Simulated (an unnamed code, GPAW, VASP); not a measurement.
## Code comparison for MnPd (P4/mmm, 2 atoms in the cell)

Self-consistent single point.

```xyz
2
Lattice="3.0011 0.0000 0.0000 0.0000 3.0011 0.0000 0.0000 0.0000 3.3435" Properties=species:S:1:pos:R:3 pbc="T T T"
Mn     0.0000     0.0000     0.0000
Pd     1.5005     1.5005     1.6717
```
Moments meant for the start (each program seeds them in its own way; μB, in the order of the atoms Mn Pd): 4.0 0.0.

Shared settings, as the unnamed code writes them: kpoints.mp_grid.grid = 9 9 8; scf.occupations.method = fermi_dirac; scf.occupations.width = 0.0073 Ry. Potentials and cutoffs stand in the table.

| code | model | pressure (GPa) | size of the net moment (μB/atom) | cutoff |
|---|---|---|---|---|
| GPAW | PBEsol, GPAW PAW datasets PBEsol (made by gpaw-setup) | -5.36 | 2.22 | 800 eV |
| unnamed code | PBEsol, PAW files made with PBE | -6.06 | 2.23 | default |
| VASP | PBEsol, VASP's PBE PAW potentials (set 64) | – | 2.23 | 300 eV |

A dash marks a value that a program does not give, or that is left out as unsure.

All runs are ferromagnetic: with one Mn in the cell, the Mn moments can only be parallel. Real MnPd is an antiferromagnet, whose order needs a larger cell, so the pressures and net moments here are not those of its ground state.

The spread over the programs that give each value: pressure within 0.70 GPa; size of the net moment within 0.01 μB/atom.

The unnamed code's pressure is given at a fixed set of plane waves, as the other plane-wave codes print theirs; with its correction for the finite basis it is -5.94 GPa.

VASP's run is marked for a possible Pulay error in its stress at this cutoff; no cutoff test was made.

The starting cell comes from a database of computed structures (which also holds hypothetical and non-ambient phases and stackings), without a prior relaxation at this level.

Left out of this page: Quantum ESPRESSO, ABINIT, Elk, FLEUR and SIESTA (not drawn, or without a comparable value).

Keys are those of the unnamed code.
